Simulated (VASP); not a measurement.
Computed with PBE GGA, VASP's PBE PAW potentials (set 64) (plane waves; VASP).

Input for VASP

### POSCAR
```
Mg2Sn
3.4035870
  0.0000000000   1.0000001368   1.0000001368
  1.0000001368   0.0000000000   1.0000001368
  1.0000001368   1.0000001368   0.0000000000
Mg Sn
2 1
Cart
  0.5000000684   0.5000000684   0.5000000684
  1.5000002052   1.5000002052   1.5000002052
  0.0000000000   0.0000000000   0.0000000000
```

### KPOINTS
```
Regular mesh
0
Gamma
10 10 10
```

### INCAR
```
ALGO  =  Normal
EDIFF  =  1E-7
ENCUT  =  520
GGA  =  PE
ISIF  =  2
ISMEAR  =  -5
LASPH  =  .True.
LCHARG  =  .True.
LMAXMIX  =  4
LORBIT  =  11
LREAL  =  .False.
LWAVE  =  .False.
NEDOS  =  601
NELM  =  100
PREC  =  Accurate
SYSTEM  =  Mg2Sn
```

POTCAR, in this order: Mg Sn_d (PBE.64 set). Program: vasp_std.

Output

**OSZICAR**
```
       N       E                     dE             d eps       ncg     rms          rms(c)
DAV:   1     0.892907681963E+02    0.89291E+02   -0.85011E+03  1232   0.144E+03
DAV:   2    -0.872678586973E+00   -0.90163E+02   -0.88631E+02  1262   0.317E+02
DAV:   3    -0.755109546593E+01   -0.66784E+01   -0.66360E+01  1552   0.840E+01
DAV:   4    -0.772164704764E+01   -0.17055E+00   -0.17051E+00  1431   0.148E+01
DAV:   5    -0.772879993736E+01   -0.71529E-02   -0.71528E-02  1735   0.276E+00    0.318E+00
DAV:   6    -0.749337252818E+01    0.23543E+00   -0.27259E-01  1482   0.231E+00    0.179E+00
DAV:   7    -0.743136582212E+01    0.62007E-01   -0.21982E-01  1462   0.313E+00    0.470E-01
DAV:   8    -0.743258276404E+01   -0.12169E-02   -0.14684E-02  1442   0.166E+00    0.164E-01
DAV:   9    -0.743284628523E+01   -0.26352E-03   -0.10342E-03  1555   0.465E-01    0.303E-02
DAV:  10    -0.743282111408E+01    0.25171E-04   -0.86483E-05  1389   0.692E-02    0.120E-02
DAV:  11    -0.743282686926E+01   -0.57552E-05   -0.27137E-05  1347   0.440E-02    0.585E-03
DAV:  12    -0.743282733083E+01   -0.46157E-06   -0.40957E-07  1545   0.801E-03    0.471E-03
DAV:  13    -0.743283016847E+01   -0.28376E-05   -0.89090E-07  1357   0.884E-03    0.129E-03
DAV:  14    -0.743282954698E+01    0.62148E-06   -0.23831E-08   871   0.123E-03    0.765E-04
DAV:  15    -0.743282902896E+01    0.51803E-06   -0.17168E-08   741   0.145E-03    0.174E-04
DAV:  16    -0.743282900157E+01    0.27387E-07   -0.19498E-09   676   0.526E-04
   1 F= -.74328290E+01 E0= -.74328290E+01  d E =0.000000E+00
```

OUTCAR:
```
------------------------ aborting loop because EDIFF is reached ----------------------------------------
  FORCE on cell =-STRESS in cart. coord.  units (eV):
  Direction    XX          YY          ZZ          XY          YZ          ZX
  --------------------------------------------------------------------------------------
  Total       -0.0049331     -0.0049331     -0.0049331      0.0000000      0.0000000     -0.0000000
  in kB       -0.1002276     -0.1002276     -0.1002276      0.0000000      0.0000000     -0.0000000
  external PRESSURE =      -0.1002276 kB  Pullay stress =       0.0000000 kB
  volume of cell :       78.86
      direct lattice vectors                 reciprocal lattice vectors
     0.000000000  3.403587465  3.403587465    -0.146903820  0.146903820  0.146903820
     3.403587465  0.000000000  3.403587465     0.146903820 -0.146903820  0.146903820
     3.403587465  3.403587465  0.000000000     0.146903820  0.146903820 -0.146903820
  FREE ENERGIE OF THE ION-ELECTRON SYSTEM (eV)
  ---------------------------------------------------
  free  energy   TOTEN  =        -7.4328290016 eV

  energy  without entropy=       -7.4328290016  energy(sigma->0) =       -7.43282900

 total charge

# of ion       s       p       d       tot
------------------------------------------
    1        0.182   0.123   0.018   0.322
    2        0.182   0.123   0.018   0.322
    3        1.132   1.410   9.922  12.464
--------------------------------------------------
tot          1.495   1.656   9.957  13.108
```
(Selected blocks of OUTCAR.)

For a metal the tetrahedron method with Blöchl corrections gives inexact stress and forces.

The compound is Mg2Sn in the antifluorite structure. It was relaxed first.
